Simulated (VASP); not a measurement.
# LiY (Pm-3m) in VASP: vibrations by perturbation theory with LDA

Aim: the vibrations by perturbation theory of LiY with LDA.

Everything below comes from runs of VASP 6.6.1. Logs are shortened: lines on timing, memory, paths and dates and some standing lists are left out, and cuts for length are marked.

**1. The cell of the first run**

It takes space group Pm-3m (No. 221, cubic). The conventional cell has a = 3.626 Å, b = 3.626 Å, c = 3.626 Å, α = 90.00°, β = 90.00°, γ = 90.00°. Y (site symmetry m-3m) has 8 Li at 3.14 Å and 6 Y at 3.63 Å within 4.1 Å. Li (site symmetry m-3m) has 8 Y at 3.14 Å and 6 Li at 3.63 Å within 4.1 Å.

**2. Vibrations by perturbation theory, LDA**

Input file INCAR:

```
ALGO = Normal
EDIFF = 1E-8
ENCUT = 520
IBRION = 8
ISIF = 2
ISMEAR = 1
LASPH = True
LCHARG = False
LREAL = False
LWAVE = False
NBANDS = 14
NELM = 60
NSW = 1
PREC = Accurate
SIGMA = 0.2
```

Input file KPOINTS:

```
k-points
0
Gamma
  12 12 12
```

Input file POSCAR:

```
LiY
1.0
    3.6257440071      0.0000000000      0.0000000000
    0.0000000000      3.6257440071      0.0000000000
    0.0000000000      0.0000000000      3.6257440071
Y Li
1 1
Direct
    0.5000000000      0.5000000000      0.5000000000
    0.0000000000      0.0000000000      0.0000000000
```

Potentials or basis: VASP PAW LDA potentials, release 64 (Y_sv, Li_sv).

The run is started by

```
> cat potpaw_LDA.64/Y_sv/POTCAR potpaw_LDA.64/Li_sv/POTCAR > POTCAR
> mpirun -np 1 vasp_std > vasp.out
```

OUTCAR:

```text
EDIFF = 1E-8
   ENCUT = 520
   IBRION = 8
   ISIF = 2
   ISMEAR = 1
   LASPH = True
   LREAL = False
   NELM = 60
   NSW = 1
   PREC = Accurate

 ion  position               nearest neighbor table
   1  0.500  0.500  0.500-   2 3.14   2 3.14   2 3.14   2 3.14   2 3.14   2 3.14   2 3.14   2 3.14

   2  0.000  0.000  0.000-   1 3.14   1 3.14   1 3.14   1 3.14   1 3.14   1 3.14   1 3.14   1 3.14

  LATTYP: Found a simple cubic cell.
 ALAT       =     3.6257440071

  Lattice vectors:

 A1 = (   3.6257440071,   0.0000000000,   0.0000000000)
 A2 = (   0.0000000000,   3.6257440071,   0.0000000000)
 A3 = (   0.0000000000,   0.0000000000,   3.6257440071)

Analysis of symmetry for initial positions (statically):
=====================================================================
 Subroutine PRICEL returns:
 Original cell was already a primitive cell.

 Routine SETGRP: Setting up the symmetry group for a
 simple cubic supercell.

 Subroutine GETGRP returns: Found 48 space group operations
 (whereof 48 operations were pure point group operations)
 out of a pool of 48 trial point group operations.

The static configuration has the point symmetry O_h .

Analysis of symmetry for dynamics (positions and initial velocities):
=====================================================================
 Subroutine PRICEL returns:
 Original cell was already a primitive cell.

 Routine SETGRP: Setting up the symmetry group for a
 simple cubic supercell.

 Subroutine GETGRP returns: Found 48 space group operations
 (whereof 48 operations were pure point group operations)
 out of a pool of 48 trial point group operations.

The dynamic configuration has the point symmetry O_h .

 Subroutine INISYM returns: Found 48 space group operations
 (whereof 48 operations are pure point group operations),
 and found     1 'primitive' translations

----------------------------------------------------------------------------------------

                                     Primitive cell

  volume of cell :      47.6641

  direct lattice vectors                    reciprocal lattice vectors
     3.625744007  0.000000000  0.000000000     0.275805462  0.000000000  0.000000000
     0.000000000  3.625744007  0.000000000     0.000000000  0.275805462  0.000000000
     0.000000000  0.000000000  3.625744007     0.000000000  0.000000000  0.275805462

  length of vectors
     3.625744007  3.625744007  3.625744007     0.275805462  0.275805462  0.275805462

  position of ions in fractional coordinates (direct lattice)
     0.500000000  0.500000000  0.500000000
     0.000000000  0.000000000  0.000000000

  ion indices of the primitive-cell ions
   primitive index   ion index
                 1           1
                 2           2

----------------------------------------------------------------------------------------

 KPOINTS: k-points

Automatic generation of k-mesh.
 Grid dimensions read from file:
 generate k-points for:   12   12   12

 Generating k-lattice:

  Cartesian coordinates                     Fractional coordinates (reciprocal lattice)
     0.022983788  0.000000000  0.000000000     0.083333333  0.000000000  0.000000000
     0.000000000  0.022983788  0.000000000     0.000000000  0.083333333  0.000000000
     0.000000000  0.000000000  0.022983788     0.000000000  0.000000000  0.083333333

  Length of vectors
     0.022983788  0.022983788  0.022983788

  Shift w.r.t. Gamma in fractional coordinates (k-lattice)
     0.000000000  0.000000000  0.000000000

 Subroutine IBZKPT returns following result:
 ===========================================

 Found     84 irreducible k-points:

 Following reciprocal coordinates:
            Coordinates               Weight
  0.000000  0.000000  0.000000      1.000000
  0.083333  0.000000  0.000000      6.000000
  0.166667  0.000000  0.000000      6.000000
  0.250000  0.000000  0.000000      6.000000
  0.333333  0.000000  0.000000      6.000000
  0.416667  0.000000  0.000000      6.000000
[... 16 lines left out ...]
  0.333333  0.333333  0.000000     12.000000
  0.416667  0.333333  0.000000     24.000000
 [... further k-points ...]
   k-points           NKPTS =     84   k-points in BZ     NKDIM =     84   number of bands    NBANDS=     14
   number of dos      NEDOS =    301   number of ions     NIONS =      2
   total plane-waves  NPLWV =  21952
   dimension x,y,z NGX =    28 NGY =   28 NGZ =   28
   dimension x,y,z NGXF=    56 NGYF=   56 NGZF=   56
   ions per type =               1   1
   NGX,Y,Z   is equivalent  to a cutoff of  12.84, 12.84, 12.84 a.u.
   NGXF,Y,Z  is equivalent  to a cutoff of  25.68, 25.68, 25.68 a.u.
 SYSTEM =  unknown system
   PREC   = accura    normal or accurate (medium, high low for compatibility)
   ISTART =      0    job   : 0-new  1-cont  2-samecut
   ICHARG =      2    charge: 1-file 2-atom 10-const
   ISPIN  =      1    spin polarized calculation?
   LNONCOLLINEAR =      F non collinear calculations
   LSORBIT =      F    spin-orbit coupling
   LASPH  =      T    aspherical Exc in radial PAW
   ENCUT  =  520.0 eV  38.22 Ry    6.18 a.u.   6.74  6.74  6.74*2*pi/ulx,y,z
   NELM   =     60;   NELMIN=  2; NELMDL= -5     # of ELM steps
   EDIFF  = 0.1E-07   stopping-criterion for ELM
   LREAL  =      F    real-space projection
   EDIFFG = 0.1E-06   stopping-criterion for IOM
   NSW    =      1    number of steps for IOM
   IBRION =      8    ionic relax: 0-MD 1-quasi-New 2-CG
   NFREE  =      0    steps in history (QN), initial steepest desc. (CG)
   ISIF   =      2    stress and relaxation
   ISYM   =      2    0-nonsym 1-usesym 2-fastsym
   POTIM  = 0.5000    time-step for ionic-motion
   TEBEG  =    0.0;   TEEND  =   0.0 temperature during run
   PSTRESS=    0.0 pullay stress
   NELECT =      14.0000    total number of electrons
   NUPDOWN=      -1.0000    fix difference up-down
   EMIN   =  10.00;   EMAX   =-10.00  energy-range for DOS
   EFERMI =   0.00;   METHOD = LEGACY
   ISMEAR =     1;   SIGMA  =   0.20  broadening in eV -4-tet -1-fermi 0-gaus
   EFERMI_NEDOS =   21; number of points for ismear=-14 and -15
   IALGO  =     38    algorithm
   IMIX   =      4    mixing-type and parameters
     AMIX     =   0.40;   BMIX     =  1.00
     AMIX_MAG =   1.60;   BMIX_MAG =  1.00
  volume/ion in A,a.u.               =      23.83       160.83
  Fermi-wavevector in a.u.,A,eV,Ry     =   1.088229  2.056455 16.112601  1.184243
  Thomas-Fermi vector in A             =   2.224406
   LORBIT       =      0    0 simple, 1 ext, 2 COOP (PROOUT), +10 PAW based schemes
   GGA     = CA    functional components
   LHFCALC =     F    Hartree Fock is set to
   AEXX    =    0.0000 exact exchange contribution
   IVDW    =     0    specifies the selected vdW correction
   LEPSILON=     F    determine dielectric tensor
   LRPA    =     F    only Hartree local field effects (RPA)
 non-spin polarized calculation
 Methfessel and Paxton  Order N= 1 SIGMA  =   0.20
  energy-cutoff  :      520.00
  volume of cell :       47.66
 maximum number of plane-waves:      1328
 NGX is ok and might be reduce to    28
   NGX = 13   NGY = 13   NGZ = 13

--------------------------------------- Ionic step        1  -------------------------------------------

 number of electron      13.9999993 magnetization

 Free energy of the ion-electron system (eV)
  ---------------------------------------------------
  ext. energy  EPLUGINS =         0.00000000
  ---------------------------------------------------
  free energy    TOTEN  =        -8.67858989 eV

  energy without entropy =       -8.67726608  energy(sigma->0) =       -8.67814862

 E-fermi :   2.3579     XC(G=0):  -9.1410

 val. band max:        2.3575097961   @ k =   0.1667   0.0000   0.0000
 cond. band min:       2.3661764058   @ k =   0.2500   0.0833   0.0833
 fundamental gap:      0.0086666097
 Fermi energy:         2.3578869447

 k-point     1 :       0.0000    0.0000    0.0000
  band No.  band energies     occupation
      1     -42.0581      2.00000
      2     -40.2654      2.00000
      3     -20.2385      2.00000
      4     -20.2385      2.00000
      5     -20.2385      2.00000
      6      -1.9673      2.00000
      7       2.2192      1.91504
      8       2.2192      1.91504
      9       6.3766      0.00000
     10       6.3766      0.00000
     11       6.3766      0.00000
     12       7.9502      0.00000
     13       7.9502      0.00000
     14       7.9502      0.00000
[... 377 lines left out ...]
      1     -42.0552      2.00000
      2     -40.2345      2.00000
      3     -20.4742      2.00000
      4     -20.4195      2.00000
      5     -20.1969      2.00000
      6       0.9121      2.00000
      7       1.6955      2.00003
      8       3.1389     -0.00000
      9       3.6707     -0.00000
     10       4.7887     -0.00000
     11       5.2360     -0.00000
     12       7.5276      0.00000
     13       9.2975      0.00000
     14      11.1348      0.00000

 [... further k-points ...]
[... 5 lines left out ...]
  --------------------------------------------------------------------------------------
  -------------------------------------------------------------------------------------
  Total       -0.0255966     -0.0255966     -0.0255966     -0.0000000     -0.0000000      0.0000000
  in kB       -0.8604025     -0.8604025     -0.8604025     -0.0000000     -0.0000000      0.0000000
  external PRESSURE =      -0.8604025 kB  Pullay stress =       0.0000000 kB

 VOLUME and BASIS-vectors are now :
 -----------------------------------------------------------------------------
  energy-cutoff  :      520.00
  volume of cell :       47.66
      direct lattice vectors                 reciprocal lattice vectors
     3.625744007  0.000000000  0.000000000     0.275805462  0.000000000  0.000000000
     0.000000000  3.625744007  0.000000000     0.000000000  0.275805462  0.000000000
     0.000000000  0.000000000  3.625744007     0.000000000  0.000000000  0.275805462

 POSITION                                       TOTAL-FORCE (eV/Angst)
 -----------------------------------------------------------------------------------
      1.81287      1.81287      1.81287         0.000000      0.000000      0.000000
      0.00000      0.00000      0.00000         0.000000      0.000000      0.000000
 -----------------------------------------------------------------------------------
    total drift:                                0.000000      0.000000      0.000000

  FREE ENERGIE OF THE ION-ELECTRON SYSTEM (eV)
  ---------------------------------------------------
  free  energy   TOTEN  =        -8.6785898911 eV

  energy  without entropy=       -8.6772660770  energy(sigma->0) =       -8.67814862

[... ionic steps 2 to 3 ...]

--------------------------------------- Ionic step        4  -------------------------------------------

------------------------ aborting loop because EDIFF is reached ----------------------------------------

[... ionic steps 5 to 6 ...]

--------------------------------------- Ionic step        7  -------------------------------------------

 Free energy of the ion-electron system (eV)
  ---------------------------------------------------
  ---------------------------------------------------
  free energy    TOTEN  =        -0.20478248 eV

  energy without entropy =       -0.20478248

------------------------ aborting loop because EDIFF is reached ----------------------------------------

 INTERNAL STRAIN TENSOR  FOR ION    2  DIRECTION 1   (eV/Angst):
 -----------------------------------------------------------------------------
     0.02036 -0.00000  0.00000
    -0.00000 -0.00185  0.00000
    -0.00000  0.00000 -0.00185

 INTERNAL STRAIN TENSOR FOR ION    2 for displacements in x,y,z  (eV/Angst):
          X           Y           Z          XY          YZ          ZX
  --------------------------------------------------------------------------------
  x     0.00000     0.00000     0.00000     0.00000     0.00000     0.00000
  y     0.00000     0.00000     0.00000     0.00000     0.00000     0.00000
  z     0.00000     0.00000     0.00000     0.00000     0.00000     0.00000

 SECOND DERIVATIVES (NOT SYMMETRIZED)
 ------------------------------------
               1X          1Y          1Z          2X          2Y          2Z
  1X    -2.707059    0.000000    0.000000    2.707059   -0.000000   -0.000000
  1Y     0.000000   -2.707059    0.000000   -0.000000    2.707059   -0.000000
  1Z     0.000000    0.000000   -2.707059   -0.000000   -0.000000    2.707059
  2X     2.713295   -0.000000    0.000000   -2.713295    0.000000   -0.000000
  2Y    -0.000000    2.713295    0.000000    0.000000   -2.713295   -0.000000
  2Z     0.000000    0.000000    2.713295   -0.000000   -0.000000   -2.713295

 Eigenvectors and eigenvalues of the dynamical matrix
 ----------------------------------------------------

   1 f  =   10.101451 THz    63.469288 2PiTHz  336.948136 cm-1    41.776226 meV
             X         Y         Z           dx          dy          dz
      1.812872  1.812872  1.812872     0.000000   -0.270054    0.000000
      0.000000  0.000000  0.000000    -0.000000    0.962845    0.000000
[... 21 lines left out ...]
   6 f/i=    0.003022 THz     0.018986 2PiTHz    0.100791 cm-1     0.012497 meV
             X         Y         Z           dx          dy          dz
      1.812872  1.812872  1.812872    -0.002044   -0.031224    0.962337
      0.000000  0.000000  0.000000    -0.000573   -0.008758    0.269911

--------------------------------------------------------------------------------------------------------

 ELASTIC MODULI CONTR FROM IONIC RELAXATION (kBar)
 Direction    XX          YY          ZZ          XY          YZ          ZX
 --------------------------------------------------------------------------------
 XX           0.0000      0.0000      0.0000      0.0000      0.0000      0.0000
 YY           0.0000      0.0000      0.0000      0.0000      0.0000      0.0000
 ZZ           0.0000      0.0000      0.0000      0.0000      0.0000      0.0000
 XY           0.0000      0.0000      0.0000      0.0000      0.0000      0.0000
 YZ           0.0000      0.0000      0.0000      0.0000      0.0000      0.0000
 ZX           0.0000      0.0000      0.0000      0.0000      0.0000      0.0000
 --------------------------------------------------------------------------------
```

Wall time 4.3 min (1 thread of Intel Xeon 6975P-C (Granite Rapids), shared host); peak memory 0.4 GiB.

What came out:

```
Highest phonon frequency at Γ : 337 cm⁻¹
```

Phonon frequencies in cm⁻¹ (negative: imaginary):
| q point | frequencies |
| --- | --- |
| (0.000, 0.000, 0.000) | 0 0 0 337 337 337 |

Caveat: the cutoff is under 1.25 times the usual one of these potentials, so pressure, stress and relaxed cells hold a basis-set (Pulay) error.
